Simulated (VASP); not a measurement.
# PaC2 (I4/mmm) in VASP: notebook

Runs on PaC2. Level: PBEsol. Tasks: single point, relaxation of shape and atoms at fixed volume.

Program: VASP 6.6.1. These are calculated values, not measurements. Logs are shortened: lines on timing, memory, paths and dates and some standing lists are left out, and cuts for length are marked.

**1. The cell of the first run**

The structure is tetragonal, space group I4/mmm (No. 139). The conventional cell has a = 3.572 Å, b = 3.572 Å, c = 6.079 Å, α = 90.00°, β = 90.00°, γ = 90.00°. Pa (site symmetry 4/mmm) has 10 C at 2.36 to 2.62 Å within 3.1 Å. Within 1.8 Å of C (site symmetry 4mm) lie 1 C at 1.36 Å.

**2. Single point, PBEsol, collinear spin**

The input, INCAR:

```
PREC     = Accurate       # precision mode
ENCUT    = 520            # plane-wave cutoff, eV
EDIFF    = 1E-6           # SCF threshold, eV
ISMEAR   = 0              # smearing method
SIGMA    = 0.05           # smearing width, eV
LREAL    = F              # projectors in reciprocal space
LASPH    = T              # aspherical terms in the spheres
NELM     = 150            # most SCF steps
ALGO     = Normal         # electronic algorithm
ISIF     = 2              # what is computed and relaxed
LWAVE    = F              # write WAVECAR
LCHARG   = F              # write CHGCAR
ISPIN    = 2              # spin polarisation
MAGMOM   = 0.05 0 0       # initial moments
LORBIT   = 11             # projections on sites
LMAXMIX  = 6              # l up to which the mixer works
GGA      = PS             # functional
NBANDS   = 22             # bands
```

The input, KPOINTS:

```
regular mesh
0
Gamma
  12 12 12
```

The input, POSCAR:

```
PaC2
1.0
   -1.7861185608      1.7861185608      3.0396787459
    1.7861185608     -1.7861185608      3.0396787459
    1.7861185608      1.7861185608     -3.0396787459
Pa C
1 2
Direct
    0.0000000000      0.0000000000      0.0000000000
    0.3878619591      0.3878619591      0.0000000000
    0.6121380409      0.6121380409      0.0000000000
```

Potentials or basis: VASP PAW PBE potentials, release 64 (Pa, C).

Started as:

```sh
$ cat potpaw_PBE.64/Pa/POTCAR potpaw_PBE.64/C/POTCAR > POTCAR
$ mpirun -np 1 vasp_std > vasp.out
```

OUTCAR:

```text
PREC = Accurate
   ENCUT = 520
   EDIFF = 1E-6
   ISMEAR = 0
   LREAL = F
   LASPH = T
   NELM = 150
   ISIF = 2
   ISPIN = 2
   LORBIT = 11
   GGA = PS

 ion  position               nearest neighbor table
   1  0.000  0.000  0.000-   2 2.36   3 2.36   3 2.62   2 2.62   3 2.62   3 2.62   3 2.62   2 2.62
                             2 2.62   2 2.62
   2  0.388  0.388  0.000-   3 1.36   1 2.36   1 2.62   1 2.62   1 2.62   1 2.62
   3  0.612  0.612  0.000-   2 1.36   1 2.36   1 2.62   1 2.62   1 2.62   1 2.62

  LATTYP: Found a body centered tetragonal cell.
 ALAT       =     3.5722371216
 C/A-ratio  =     1.7018348124

  Lattice vectors:

 A1 = (  -1.7861185608,   1.7861185608,   3.0396787459)
 A2 = (   1.7861185608,  -1.7861185608,   3.0396787459)
 A3 = (   1.7861185608,   1.7861185608,  -3.0396787459)

Analysis of symmetry for initial positions (statically):
=====================================================================
 Subroutine PRICEL returns:
 Original cell was already a primitive cell.

 Routine SETGRP: Setting up the symmetry group for a
 body centered tetragonal supercell.

 Subroutine GETGRP returns: Found 16 space group operations
 (whereof 16 operations were pure point group operations)
 out of a pool of 16 trial point group operations.

The static configuration has the point symmetry D_4h.

Analysis of symmetry for dynamics (positions and initial velocities):
=====================================================================
 Subroutine PRICEL returns:
 Original cell was already a primitive cell.

 Routine SETGRP: Setting up the symmetry group for a
 body centered tetragonal supercell.

 Subroutine GETGRP returns: Found 16 space group operations
 (whereof 16 operations were pure point group operations)
 out of a pool of 16 trial point group operations.

The dynamic configuration has the point symmetry D_4h.

Analysis of structural, dynamic, and magnetic symmetry:
=====================================================================
 Subroutine PRICEL returns:
 Original cell was already a primitive cell.

 Routine SETGRP: Setting up the symmetry group for a
 body centered tetragonal supercell.

 Subroutine GETGRP returns: Found 16 space group operations
 (whereof 16 operations were pure point group operations)
 out of a pool of 16 trial point group operations.

The overall configuration has the point symmetry D_4h.

 Subroutine INISYM returns: Found 16 space group operations
 (whereof 16 operations are pure point group operations),
 and found     1 'primitive' translations

----------------------------------------------------------------------------------------
[... 120 lines left out ...]
   GGA     = PS    functional components
   LHFCALC =     F    Hartree Fock is set to
   AEXX    =    0.0000 exact exchange contribution
   IVDW    =     0    specifies the selected vdW correction
   LEPSILON=     F    determine dielectric tensor
   LRPA    =     F    only Hartree local field effects (RPA)
 spin polarized calculation
 Gauss-broadening in eV      SIGMA  =   0.05
  energy-cutoff  :      520.00
  volume of cell :       38.79
 maximum number of plane-waves:      1064
 NGX is ok and might be reduce to    30
   NGX = 15   NGY = 15   NGZ = 15

 number of electron      21.0000000 magnetization       0.0000562

 number of electron      21.0000000 magnetization      -0.0000140

 Free energy of the ion-electron system (eV)
  ---------------------------------------------------
  ext. energy  EPLUGINS =         0.00000000
  ---------------------------------------------------
  free energy    TOTEN  =       -30.41434152 eV

  energy without entropy =      -30.41075870  energy(sigma->0) =      -30.41255011

 E-fermi :  10.3790     XC(G=0): -12.2925

 val. band max:       10.3761677480   @ k =  -0.0833   0.5000   0.0833
 cond. band min:      10.3816253927   @ k =  -0.1667  -0.4167   0.0833
 fundamental gap:      0.0054576447
 Fermi energy:        10.3789765928

 spin component 1

 k-point     1 :       0.0000    0.0000    0.0000
  band No.  band energies     occupation
      1     -31.2457      1.00000
      2      -7.2961      1.00000
      3      -7.2961      1.00000
      4      -7.2221      1.00000
      5      -4.7569      1.00000
      6       4.3681      1.00000
[... 589 lines left out ...]
     21      18.2341      0.00000
     22      19.3979      0.00000

 [... further k-points ...]

 spin component 2

 k-point     1 :       0.0000    0.0000    0.0000
  band No.  band energies     occupation
      1     -31.2457      1.00000
      2      -7.2960      1.00000
      3      -7.2960      1.00000
      4      -7.2221      1.00000
      5      -4.7569      1.00000
      6       4.3681      1.00000
[... 589 lines left out ...]
     21      18.2341      0.00000
     22      19.3979      0.00000

 [... further k-points ...]
[... 5 lines left out ...]
  --------------------------------------------------------------------------------------
  -------------------------------------------------------------------------------------
  Total       -0.0353329     -0.0353329      0.1879391      0.0000000     -0.0000000     -0.0000000
  in kB       -1.4594238     -1.4594238      7.7628184      0.0000000     -0.0000000     -0.0000000
  external PRESSURE =       1.6146569 kB  Pullay stress =       0.0000000 kB

 VOLUME and BASIS-vectors are now :
 -----------------------------------------------------------------------------
  energy-cutoff  :      520.00
  volume of cell :       38.79
      direct lattice vectors                 reciprocal lattice vectors
    -1.786118561  1.786118561  3.039678746     0.000000000  0.279936624  0.164491067
     1.786118561 -1.786118561  3.039678746     0.279936624  0.000000000  0.164491067
     1.786118561  1.786118561 -3.039678746     0.279936624  0.279936624  0.000000000

 POSITION                                       TOTAL-FORCE (eV/Angst)
 -----------------------------------------------------------------------------------
      0.00000      0.00000      0.00000         0.000000      0.000000     -0.000000
      0.00000      0.00000      2.35795         0.000000      0.000000     -0.119668
      0.00000      0.00000      3.72141        -0.000000     -0.000000      0.119668
 -----------------------------------------------------------------------------------
    total drift:                               -0.000000     -0.000000      0.000000

  FREE ENERGIE OF THE ION-ELECTRON SYSTEM (eV)
  ---------------------------------------------------
  free  energy   TOTEN  =       -30.4143415244 eV

  energy  without entropy=      -30.4107586963  energy(sigma->0) =      -30.41255011

 total charge

# of ion       s       p       d       f       tot
--------------------------------------------------
    1        2.151   6.023   1.343   1.362  10.878
    2        0.899   1.589   0.000   0.000   2.488
    3        0.899   1.589   0.000   0.000   2.488
--------------------------------------------------
tot          3.948   9.201   1.343   1.362  15.854

 magnetization (x)

# of ion       s       p       d       f       tot
--------------------------------------------------
    1       -0.000   0.000   0.000   0.000   0.000
    2       -0.000   0.000   0.000   0.000  -0.000
    3       -0.000   0.000   0.000   0.000  -0.000
--------------------------------------------------
tot         -0.000   0.000   0.000   0.000   0.000
```

OSZICAR:

```text
N       E                     dE             d eps       ncg     rms          rms(c)
DAV:   1     0.158369359572E+03    0.15837E+03   -0.88750E+03 14448   0.994E+02
DAV:   2    -0.129977130869E+02   -0.17137E+03   -0.15296E+03 15240   0.244E+02
DAV:   3    -0.318806599330E+02   -0.18883E+02   -0.18169E+02 17678   0.872E+01
DAV:   4    -0.330864542027E+02   -0.12058E+01   -0.12021E+01 22932   0.207E+01
DAV:   5    -0.331044307308E+02   -0.17977E-01   -0.17962E-01 19654   0.200E+00    0.481E+01
DAV:   6    -0.307591515557E+02    0.23453E+01   -0.11242E+01 21640   0.228E+01    0.353E+01
DAV:   7    -0.305107819534E+02    0.24837E+00   -0.26807E+00 21018   0.151E+01    0.231E+01
DAV:   8    -0.304267000060E+02    0.84082E-01   -0.41797E-01 23012   0.478E+00    0.424E+00
DAV:   9    -0.304143694650E+02    0.12331E-01   -0.53726E-02 17008   0.145E+00    0.193E+00
DAV:  10    -0.304143734754E+02   -0.40104E-05   -0.50350E-03 22682   0.449E-01    0.560E-01
DAV:  11    -0.304144092115E+02   -0.35736E-04   -0.29585E-04 18318   0.114E-01    0.324E-01
DAV:  12    -0.304143458716E+02    0.63340E-04   -0.14644E-04 20748   0.718E-02    0.638E-02
DAV:  13    -0.304143423252E+02    0.35464E-05   -0.15768E-05 20162   0.250E-02    0.234E-02
DAV:  14    -0.304143415244E+02    0.80076E-06   -0.16093E-06 15644   0.989E-03
   1 F= -.30414342E+02 E0= -.30412550E+02  d E =-.358283E-02  mag=     0.0000
```

stdout:

```text
POSCAR found type information on POSCAR PaC
 POSCAR found :  2 types and       3 ions
 scaLAPACK will be used
 -----------------------------------------------------------------------------
|                                                                             |
|                                                                             |
|     You enforced a specific xc type in the INCAR file but a different       |
|     I HOPE YOU KNOW WHAT YOU ARE DOING!                                     |
|                                                                             |
 -----------------------------------------------------------------------------

 LDA part: xc-table for (Slater+PW92), standard interpolation
 POSCAR, INCAR and KPOINTS ok, starting setup
 FFT: planning ... GRIDC
 FFT: planning ... GRID_SOFT
 FFT: planning ... GRID
 WAVECAR not read
 entering main loop
```

Wall time 2.6 min (1 thread of Intel Xeon 6975P-C (Granite Rapids), shared host); peak memory 0.37 GiB.

Results:

```
Free energy                                           : -30.4143 eV
Pressure                                              : 0.2 GPa
Largest force                                         : 0.120 eV/Å
Net moment                                            : 0.00 μB per cell
Valence electrons inside the program's atomic spheres : Pa 10.88; C 2.49
```

Forces on the atoms (eV/Å):
```
Pa   0.000  0.000  0.000
C    0.000  0.000 -0.120
C    0.000  0.000  0.120
```

Caveat: the PAW data sets were made with another functional, which shifts forces and pressure a little; spin-orbit coupling is left out, which moves the levels of the heavy elements.

**3. Single point, PBEsol, collinear spin (14.70 Å³/atom)**

This run uses another cell than the first one, of 14.70 Å³/atom.

The input, INCAR:

```
PREC = Accurate ; ENCUT = 520
EDIFF = 1E-6 ; ISMEAR = 0
SIGMA = 0.05 ; LREAL = F
LASPH = T ; NELM = 150
ALGO = Normal ; ISIF = 2
LWAVE = F ; LCHARG = T
ISPIN = 2 ; MAGMOM = 0.05 0 0
LORBIT = 11 ; LMAXMIX = 6
GGA = PS ; LELF = T
LVHAR = T ; NBANDS = 22
```

The input, KPOINTS:

```
regular mesh
0
Gamma
  8 8 8
```

The input, POSCAR:

```
PaC2
1.0
   -1.8814886915      1.8814886915      3.1138533747
    1.8814886915     -1.8814886915      3.1138533747
    1.8814886915      1.8814886915     -3.1138533747
Pa C
1 2
Direct
    0.0000000000      0.0000000000      0.0000000000
    0.3903430916      0.3903430916      0.0000000000
    0.6096569084      0.6096569084      0.0000000000
```

Potentials or basis: VASP PAW PBE potentials, release 64 (Pa, C).

Started as:

```sh
$ cat potpaw_PBE.64/Pa/POTCAR potpaw_PBE.64/C/POTCAR > POTCAR
$ mpirun -np 1 vasp_std > vasp.out
```

OUTCAR:

```text
PREC = Accurate
   ENCUT = 520
   EDIFF = 1E-6
   ISMEAR = 0
   LREAL = F
   LASPH = T
   NELM = 150
   ISIF = 2
   ISPIN = 2
   LORBIT = 11
   GGA = PS

 ion  position               nearest neighbor table
   1  0.000  0.000  0.000-   2 2.43   3 2.43   3 2.75   2 2.75   3 2.75   3 2.75   3 2.75   2 2.75
                             2 2.75   2 2.75
   2  0.390  0.390  0.000-   3 1.37   1 2.43   1 2.75   1 2.75   1 2.75   1 2.75
   3  0.610  0.610  0.000-   2 1.37   1 2.43   1 2.75   1 2.75   1 2.75   1 2.75

  LATTYP: Found a body centered tetragonal cell.
 ALAT       =     3.7629773830
[... 1429 lines left out ...]
      direct lattice vectors                 reciprocal lattice vectors
    -1.881488691  1.881488691  3.113853375     0.000000000  0.265747013  0.160572750
     1.881488691 -1.881488691  3.113853375     0.265747013  0.000000000  0.160572750
     1.881488691  1.881488691 -3.113853375     0.265747013  0.265747013  0.000000000

 POSITION                                       TOTAL-FORCE (eV/Angst)
 -----------------------------------------------------------------------------------
      0.00000      0.00000      0.00000        -0.000000     -0.000000      0.000000
      0.00000      0.00000      2.43094         0.000000      0.000000     -0.107708
      0.00000      0.00000      3.79676        -0.000000     -0.000000      0.107708
 -----------------------------------------------------------------------------------
    total drift:                               -0.000000     -0.000000      0.000000

  FREE ENERGIE OF THE ION-ELECTRON SYSTEM (eV)
  ---------------------------------------------------
  free  energy   TOTEN  =       -30.0686734202 eV

  energy  without entropy=      -30.0647267920  energy(sigma->0) =      -30.06670011

 total charge

# of ion       s       p       d       f       tot
--------------------------------------------------
    1        2.128   5.958   1.153   1.324  10.563
    2        0.891   1.541   0.000   0.000   2.432
    3        0.891   1.541   0.000   0.000   2.432
--------------------------------------------------
tot          3.910   9.040   1.153   1.324  15.427

 magnetization (x)

# of ion       s       p       d       f       tot
--------------------------------------------------
    1        0.000  -0.000   0.000   0.000   0.000
    2       -0.000  -0.000   0.000   0.000  -0.000
    3       -0.000  -0.000   0.000   0.000  -0.000
--------------------------------------------------
tot          0.000  -0.000   0.000   0.000   0.000
```

It took 59 s on 1 thread of Intel Xeon 6975P-C (Granite Rapids), shared host; peak memory 0.26 GiB.

Results:

- Free energy: -30.0687 eV
- Pressure: -18.4 GPa
- Largest force: 0.108 eV/Å
- Net moment: 0.00 μB per cell
- Valence electrons inside the program's atomic spheres: Pa 10.56; C 2.43

Forces on the atoms (eV/Å):
```
Pa   0.000  0.000  0.000
C    0.000  0.000 -0.108
C    0.000  0.000  0.108
```

Stress tensor (GPa, compression positive):
```
-18.68   0.00   0.00
  0.00 -18.68   0.00
  0.00   0.00 -17.78
```

Levels at points of the mesh, in eV from the Fermi level:
Spin up:
```csv
k point,band 6,band 7,band 8,band 9,band 10,band 11,band 12,band 13,band 14,band 15
"(0.00, 0.00, 0.00)",-5.63,-5.38,-3.37,-3.37,-1.05,-1.05,-0.07,0.35,1.48,1.58
"(0.50, 0.00, 0.00)",-7.61,-5.47,-4.87,-2.21,-0.42,-0.05,0.53,1.26,1.40,1.60
"(0.50, 0.50, 0.00)",-5.25,-4.04,-3.44,-3.30,-2.89,0.75,0.90,0.90,1.21,1.47
"(0.50, 0.50, 0.50)",-5.23,-3.45,-3.45,-2.93,-1.61,0.95,1.06,1.14,1.14,1.20
```
Spin down:
```tsv
k point	band 7	band 8	band 9	band 10	band 11	band 12	band 13	band 14
(0.00, 0.00, 0.00)	-5.38	-3.37	-3.37	-1.05	-1.05	-0.07	0.35	1.48
(0.50, 0.00, 0.00)	-5.47	-4.87	-2.21	-0.42	-0.05	0.53	1.26	1.40
(0.50, 0.50, 0.00)	-4.04	-3.44	-3.30	-2.89	0.75	0.90	0.90	1.21
(0.50, 0.50, 0.50)	-3.45	-3.45	-2.93	-1.61	0.95	1.06	1.14	1.14
```

Caveat: the cell stands under tension; the PAW data sets were made with another functional, which shifts forces and pressure a little; spin-orbit coupling is left out, which moves the levels of the heavy elements.

(Part 1 of 2 ends here.)
